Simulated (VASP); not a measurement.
# PtBr2 (C2/m) in VASP: notebook, part 2 of 2

VASP 6.6.1. The steps go on from the part before.

### Step 4. Single point, r2SCAN+U, collinear spin, ferromagnetic start

The input, INCAR:

```
  PREC = Accurate
  ENCUT = 520
  EDIFF = 1E-6
  ISMEAR = 0
  SIGMA = 0.05
  LREAL = False
  LASPH = True
  NELM = 100
  ALGO = Normal
  ISIF = 2
  LWAVE = False
  LCHARG = False
  ISPIN = 2
  MAGMOM = 0.5 0 0
  LORBIT = 11
  NUPDOWN = 0
  LMAXMIX = 4
  LDAU = True
  LDAUTYPE = 2
  LDAUL = 2 -1
  LDAUU = 3 0
  LDAUJ = 0 0
  LDAUPRINT = 1
  METAGGA = R2SCAN
  LMIXTAU = True
```

The input, KPOINTS:

```
Automatic mesh
0
Gamma
  5 5 4
```

The input, POSCAR:

```
PtBr2
1.0
    3.4753837400     -2.1304793700      0.0000000000
    3.4753837400      2.1304793700      0.0000000000
   -0.0034215600      0.0000000000      4.9010198600
Pt Br
1 2
Direct
    0.0000000000      0.0000000000      0.0000000000
    0.6879000000      0.6879000000      0.2889000000
    0.3121000000      0.3121000000      0.7111000000
```

Potentials or basis: VASP PAW PBE potentials, release 64 (Pt, Br).

Command:

```console
> cat potpaw_PBE.64/Pt/POTCAR potpaw_PBE.64/Br/POTCAR > POTCAR
> mpirun -np 1 vasp_std > vasp.out
```

OUTCAR:

```text
PREC = Accurate
   ENCUT = 520
   EDIFF = 1E-6
   ISMEAR = 0
   LREAL = False
   LASPH = True
   NELM = 100
   ISIF = 2
   ISPIN = 2
   LORBIT = 11
   NUPDOWN = 0
   METAGGA = R2SCAN

 ion  position               nearest neighbor table
   1  0.000  0.000  0.000-   2 2.59   3 2.59   2 2.87   2 2.87   3 2.87   3 2.87
   2  0.688  0.688  0.289-   1 2.59   1 2.87   1 2.87
   3  0.312  0.312  0.711-   1 2.59   1 2.87   1 2.87

  LATTYP: Found a base centered monoclinic cell.
 ALAT       =     6.9507674800
 B/A-ratio  =     0.6130198935
 C/A-ratio  =     0.7051050216
 COS(beta)  =    -0.0006981321

  Lattice vectors:

 A1 = (   3.4753837400,  -2.1304793700,   0.0000000000)
 A2 = (   3.4753837400,   2.1304793700,   0.0000000000)
 A3 = (  -0.0034215600,   0.0000000000,   4.9010198600)

Analysis of symmetry for initial positions (statically):
=====================================================================
 Subroutine PRICEL returns:
 Original cell was already a primitive cell.

 Routine SETGRP: Setting up the symmetry group for a
 base centered monoclinic supercell.

 Subroutine GETGRP returns: Found  4 space group operations
 (whereof  4 operations were pure point group operations)
 out of a pool of  4 trial point group operations.

The static configuration has the point symmetry C_2h.

Analysis of symmetry for dynamics (positions and initial velocities):
=====================================================================
 Subroutine PRICEL returns:
 Original cell was already a primitive cell.

 Routine SETGRP: Setting up the symmetry group for a
 base centered monoclinic supercell.

[... 204 lines left out ...]
  o =  0.9275  v =  0.0000  0.0000  0.0000  0.0000  0.0000 -0.7455  0.6665  0.0000  0.0000  0.0000      0.0000  0.0000  0.0000  0.0000  0.0000  0.0000  0.0000  0.0000  0.0000  0.0000
  o =  0.9561  v =  0.0000  0.0000  0.0000  0.0000  0.0000  0.6665  0.7455  0.0000  0.0000  0.0000      0.0000  0.0000  0.0000  0.0000  0.0000  0.0000  0.0000  0.0000  0.0000  0.0000

 number of electron      23.9999996 magnetization       0.0000003

 Free energy of the ion-electron system (eV)
  ---------------------------------------------------
  ext. energy  EPLUGINS =         0.00000000
  ---------------------------------------------------
  free energy    TOTEN  =       -75.65881897 eV

  energy without entropy =      -75.65652558  energy(sigma->0) =      -75.65767227

 E-fermi :   3.9156     XC(G=0): -10.3788

 val. band max:        3.6482432309   @ k =   0.2000   0.0000   0.2500
 cond. band min:       3.6674192564   @ k =  -0.4000   0.2000   0.2500
 fundamental gap:      0.0191760255
 Fermi energy:         3.6515462355

 spin component 1

 k-point     1 :       0.0000    0.0000    0.0000
  band No.  band energies     occupation
      1     -13.1017      1.00000
      2     -11.4384      1.00000
      3      -2.5584      1.00000
      4      -1.8931      1.00000
      5      -1.2837      1.00000
      6       0.4555      1.00000
[... 895 lines left out ...]
      5      -1.1542      1.00000
      6      -0.4934      1.00000
[... 8 lines left out ...]
     15       9.5355      0.00000
     16      11.5051      0.00000

 [... further k-points ...]

------------------------ aborting loop because EDIFF is reached ----------------------------------------

  FORCE on cell =-STRESS in cart. coord.  units (eV):
  Direction    XX          YY          ZZ          XY          YZ          ZX
  --------------------------------------------------------------------------------------
  -------------------------------------------------------------------------------------
  Total       -2.4303843     -1.3481045      0.3851588      0.0000000      0.0000000      0.1912529
  in kB      -53.6523786    -29.7603190      8.5026411      0.0000000      0.0000000      4.2220383
  external PRESSURE =     -24.9700189 kB  Pullay stress =       0.0000000 kB

 VOLUME and BASIS-vectors are now :
 -----------------------------------------------------------------------------
  energy-cutoff  :      520.00
  volume of cell :       72.58
      direct lattice vectors                 reciprocal lattice vectors
     3.475383740 -2.130479370  0.000000000     0.143869005 -0.234688966  0.000100440
     3.475383740  2.130479370  0.000000000     0.143869005  0.234688966  0.000100440
    -0.003421560  0.000000000  4.901019860     0.000000000  0.000000000  0.204039165

 POSITION                                       TOTAL-FORCE (eV/Angst)
 -----------------------------------------------------------------------------------
      0.00000      0.00000      0.00000         0.000000      0.000000      0.000000
      4.78044      0.00000      1.41590        -0.359028      0.000000     -1.304432
      2.16690      0.00000      3.48512         0.359028      0.000000      1.304432
 -----------------------------------------------------------------------------------
    total drift:                                0.000000      0.000000      0.000000

  FREE ENERGIE OF THE ION-ELECTRON SYSTEM (eV)
  ---------------------------------------------------
  free  energy   TOTEN  =       -75.6588189722 eV

  energy  without entropy=      -75.6565255765  energy(sigma->0) =      -75.65767227

 total charge

# of ion       s       p       d       tot
------------------------------------------
    1        0.436   0.289   8.227   8.952
    2        1.629   3.157   0.037   4.822
    3        1.629   3.157   0.037   4.822
--------------------------------------------------
tot          3.694   6.602   8.300  18.596

 magnetization (x)

# of ion       s       p       d       tot
------------------------------------------
    1        0.016   0.003   0.137   0.156
    2        0.001  -0.081   0.003  -0.077
    3        0.001  -0.081   0.003  -0.077
--------------------------------------------------
tot          0.019  -0.159   0.142   0.003
```

Wall time 3.7 min (1 thread of Intel Xeon 6975P-C (Granite Rapids), shared host); peak memory 0.25 GiB.

What came out:

| Quantity | Value |
| --- | --- |
| Free energy | -75.6588 eV |
| Pressure | -2.5 GPa |
| Largest force | 1.353 eV/Å |
| Net moment | 0.00 μB per cell |
| Site moments | Pt +0.16; Br -0.08 μB |
| Valence electrons inside the program's atomic spheres | Pt 8.95; Br 4.82 |

Forces in eV/Å, atoms in the order of the input:
```
Pt   0.000  0.000  0.000
Br  -0.359  0.000 -1.304
Br   0.359  0.000  1.304
```

Stress tensor (GPa, compression positive):
```
-5.37  0.00  0.42
 0.00 -2.98  0.00
 0.42  0.00  0.85
```

Eigenvalues of the final occupation matrices:
| site | spin | trace | eigenvalues |
| --- | --- | --- | --- |
| site 1 d | 1 | 4.20 | 0.56 0.88 0.92 0.92 0.93 |
| site 1 d | 2 | 4.07 | 0.34 0.92 0.93 0.93 0.96 |

Caveat: the PAW data sets were made with another functional, which shifts forces and pressure a little; the total moment is fixed, so each spin has its own Fermi level. The state reached can hang on the start; a lower one may exist.

### Step 5. Overview

| spin | fixed moment (μB) | gap on the mesh (eV) | pressure (GPa) | moment (μB) | largest force (eV/Å) |
| --- | --- | --- | --- | --- | --- |
| collinear, zero start | - | none | -3.7 | 0.00 | 1.60 |
| collinear, random start | - | none | -2.6 | 0.02 | 1.34 |
| collinear, ferromagnetic start | 0 | - | -2.5 | 0.00 | 1.35 |

Alike in all rows: task single point; level r2SCAN+U; potentials or basis VASP PAW PBE potentials, release 64 (Pt, Br); Pt d U = 3 eV; cell as given; k mesh 5 × 5 × 4; cutoff (eV) 520; smearing gaussian 0.05 eV.

Caveats: the PAW data sets were made with another functional, which shifts forces and pressure a little; the total moment is fixed, so each spin has its own Fermi level (some runs).

Total energies depend on the potentials used, so only differences within one code and one set of settings carry meaning.
